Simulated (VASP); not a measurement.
```
CELL_PARAMETERS angstrom
      0.00000     2.53621     2.53621
      2.53621     0.00000     2.53621
      2.53621     2.53621     0.00000
ATOMIC_POSITIONS crystal
  Hf 0.00000 0.00000 0.00000
  O  0.25000 0.25000 0.25000
  O  0.75000 0.75000 0.75000
```

The numbers are results of PBE GGA, VASP's PBE PAW potentials (set 64) (plane waves; VASP), not measurements. Settings: 600 eV cut-off, 8×8×8 Γ-centred mesh, Gaussian smearing of 0.050 eV, potentials Hf_pv O.

Stress in GPa, positive for a compressed cell; the cube axes lie along x, y and z, and the ions stay on their sites.

| strain | σxx | σyy | σzz |
|---|---|---|---|
| none | -0.25 | -0.25 | -0.25 |
| εxx = -1.0 %, εyy = -1.0 % | 6.65 | 6.65 | 1.82 |
| εxx = -0.5 %, εyy = -0.5 %, εzz = -0.5 % | 3.66 | 3.66 | 3.66 |
| εxx = -1.5 %, εzz = -1.5 % | 10.34 | 2.98 | 10.34 |

### Question
Fit C11 and C12 to these rows, and predict the stress for εzz = -4.0 %.

### Answer
Least squares on Δσ_i = −C11 ε_i − C12 (ε_j + ε_k) over all components shown gives C11 = 593 GPa and C12 = 105 GPa, and so σxx, σyy, σzz = 3.96, 3.96, 23.49 GPa. The run gave 4.35, 4.35, 24.45 GPa; the difference holds the non-linear terms and numerical noise.

Left out are shears, moved atoms, failed runs and, from the fit, strains over 2.5 %.

The compound is HfO2 in the fluorite structure, the high-temperature cubic form, which is unstable at 0 K; the monoclinic form is the stable one.
